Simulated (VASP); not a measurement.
Data:

```yaml
crystal:
  lattice:
    - [0.00000, 2.10629, 2.10629]
    - [2.10629, 0.00000, 2.10629]
    - [2.10629, 2.10629, 0.00000]
  atoms:
    - { symbol: Ni, position: [0.00000, 0.00000, 0.00000] }
    - { symbol: O, position: [0.50000, 0.50000, 0.50000] }
```

The numbers are results of modified Becke-Johnson potential (mBJ), VASP's PBE PAW potentials (set 64) (plane waves; VASP 6.6.1), not measurements. Numerical set-up: 500 eV cut-off, 8×8×8 Γ-centred mesh, Gaussian smearing of 0.050 eV, potentials Ni O.

mBJ is a potential without an energy functional, so only the levels count. The run has a spin-polarised start. Other spin orders were not tried in this run. The one-nickel cell allows only ferromagnetic order between Ni sites. NiO's ground state is antiferromagnetic (type II), so the gap and moments here are those of a higher magnetic state.

### Question
Predict the cell moment, band gap (over mesh and band path) with the smallest direct gap where there is one.

### Answer

band gap (over mesh and band path): 3.06 eV
smallest direct gap (over mesh and band path): 3.84 eV
cell moment: 2.00 μB

### Question
Give the moment on each site (PAW-sphere projection).

### Answer

| site | moment (μB) |
|---|---|
| Ni1 | 1.80 |
| O2 | 0.20 |

The structure comes from a computed database's NiO entry (Fm-3m); how it stands against other phases isn't given here. It was relaxed first. The cell's shape comes from a PBE relaxation.
